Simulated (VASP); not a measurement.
Output of a VASP run:

File OSZICAR:
```
       N       E                     dE             d eps       ncg     rms          rms(c)
DAV:   1     0.388656898533E+02    0.38866E+02   -0.56602E+03   320   0.119E+03
DAV:   2    -0.532626724733E+01   -0.44192E+02   -0.42056E+02   404   0.189E+02
DAV:   3    -0.111570874083E+02   -0.58308E+01   -0.58172E+01   566   0.553E+01
DAV:   4    -0.113740953686E+02   -0.21701E+00   -0.21687E+00   454   0.120E+01
DAV:   5    -0.113782715777E+02   -0.41762E-02   -0.41761E-02   512   0.142E+00    0.283E+00
DAV:   6    -0.111904601801E+02    0.18781E+00   -0.32910E-01   344   0.253E+00    0.178E+00
DAV:   7    -0.111711213936E+02    0.19339E-01   -0.15731E-01   436   0.196E+00    0.752E-01
DAV:   8    -0.111770325625E+02   -0.59112E-02   -0.20165E-02   396   0.969E-01    0.219E-01
DAV:   9    -0.111770007116E+02    0.31851E-04   -0.11247E-03   418   0.181E-01    0.101E-01
DAV:  10    -0.111772390022E+02   -0.23829E-03   -0.40358E-04   344   0.139E-01    0.338E-02
DAV:  11    -0.111772442116E+02   -0.52094E-05   -0.12913E-05   428   0.359E-02    0.997E-03
DAV:  12    -0.111772475355E+02   -0.33238E-05   -0.48320E-06   354   0.154E-02    0.167E-03
DAV:  13    -0.111772475417E+02   -0.61963E-08   -0.17431E-07   466   0.408E-03
   1 F= -.11177248E+02 E0= -.11177248E+02  d E =-.492873E-21
```

**OUTCAR**
```
------------------------ aborting loop because EDIFF is reached ----------------------------------------
  FORCE on cell =-STRESS in cart. coord.  units (eV):
  Direction    XX          YY          ZZ          XY          YZ          ZX
  --------------------------------------------------------------------------------------
  Total        0.7822335      0.7822335      0.7822335     -0.0000000     -0.0000000      0.0000000
  in kB       24.6168625     24.6168625     24.6168625     -0.0000000     -0.0000000      0.0000000
  external PRESSURE =      24.6168625 kB  Pullay stress =       0.0000000 kB
  volume of cell :       50.91
      direct lattice vectors                 reciprocal lattice vectors
     0.000000000  2.941675497  2.941675497    -0.169971161  0.169971161  0.169971161
     2.941675497  0.000000000  2.941675497     0.169971161 -0.169971161  0.169971161
     2.941675497  2.941675497  0.000000000     0.169971161  0.169971161 -0.169971161
 POSITION                                       TOTAL-FORCE (eV/Angst)
 -----------------------------------------------------------------------------------
      1.47084      1.47084      1.47084        -0.000000     -0.000000     -0.000000
      4.41251      4.41251      4.41251         0.000000      0.000000      0.000000
      0.00000      0.00000      0.00000        -0.000000      0.000000     -0.000000
 -----------------------------------------------------------------------------------
    total drift:                                0.000000     -0.000000      0.000000
  FREE ENERGIE OF THE ION-ELECTRON SYSTEM (eV)
  ---------------------------------------------------
  free  energy   TOTEN  =       -11.1772475417 eV

  energy  without entropy=      -11.1772475417  energy(sigma->0) =      -11.17724754
```
(Selected blocks of OUTCAR.)

### POSCAR
```
Li2Se
1
    0.0000000000     2.9416754972     2.9416754972
    2.9416754972     0.0000000000     2.9416754972
    2.9416754972     2.9416754972     0.0000000000
Li Se
2 1
Direct
  0.2500000000   0.2500000000   0.2500000000
  0.7500000000   0.7500000000   0.7500000000
  0.0000000000   1.0000000000   0.0000000000
```

**Question.** Reconstruct the remaining input files.

**Answer.** One answer among several that fit: the input of the run itself, PW91 GGA, plane waves, VASP's PBE PAW potentials (set 64).

File KPOINTS:
```
Automatic mesh
0
Gamma
6 6 6
0 0 0
```

**INCAR**
```
# general
SYSTEM =Li2Se
PREC   =Accurate
ENCUT  =520   # plane-wave cut-off (eV)
LREAL  =.FALSE.   # projection in real space or not
LASPH  =.TRUE.   # aspherical one-centre terms

# electronic loop
EDIFF  =1E-7   # SCF stop (eV)
NELM   =100
ALGO   =Normal   # blocked Davidson
LMAXMIX=4

# smearing
ISMEAR =0   # Gaussian
SIGMA  =0.05

# functional
GGA    =91   # PW91

# ions
ISIF   =2   # forces and stress, cell fixed

# output
LWAVE  =.FALSE.
LCHARG =.FALSE.
```

POTCAR, in this order: Li_sv Se (PBE.64 set). Program: vasp_std.

The compound is Li2Se in the antifluorite structure. This cell is one point of a volume scan, at 0.94 of the reference volume.
